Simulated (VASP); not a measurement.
**NiO (space group Fm-3m): computed properties**

These are PBE GGA with D3 dispersion (Becke-Johnson damping), VASP's PBE PAW potentials (set 64) (plane waves; VASP) values and carry that method's errors.

```json
{
 "space_group": "Fm-3m (225)",
 "cell": "a = 4.184 Å, b = 4.184 Å, c = 4.184 Å, α = 90.00°, β = 90.00°, γ = 90.00°",
 "volume_per_atom": "9.15 Å³/atom",
 "band gap (over mesh and band path)": "none (metal, semimetal or under 0.01 eV)",
 "cell_moment": "1.76 μB",
 "density": "6.77 g/cm³"
}
```

```cif
data_NiO
_chemical_formula_sum 'O1 Ni1'
_space_group_name_H-M_alt 'P 1'
_space_group_IT_number 1
_cell_length_a 2.95845
_cell_length_b 2.95845
_cell_length_c 2.95845
_cell_angle_alpha 60.000
_cell_angle_beta 60.000
_cell_angle_gamma 60.000
loop_
_space_group_symop_operation_xyz
  'x, y, z'
loop_
_atom_site_label
_atom_site_type_symbol
_atom_site_fract_x
_atom_site_fract_y
_atom_site_fract_z
_atom_site_occupancy
O1 O 0.50000 0.50000 0.50000 1
Ni1 Ni 0.00000 0.00000 0.00000 1
```
Starting moments (μB, in the order of the record's atoms O Ni): 0.3 1.4.

The moments were started parallel, and other spin orders were not tried in this run. The values are thus those of ferromagnetic NiO. Real NiO is an antiferromagnetic insulator, with an order that this two-atom cell can't hold, so the missing gap and the net moment don't describe its ground state.

The structure comes from a measured NiO entry (Fm-3m) of the Crystallography Open Database, whose conditions weren't checked. It was relaxed first. Symmetry was kept, so distortions that lower it aren't found.
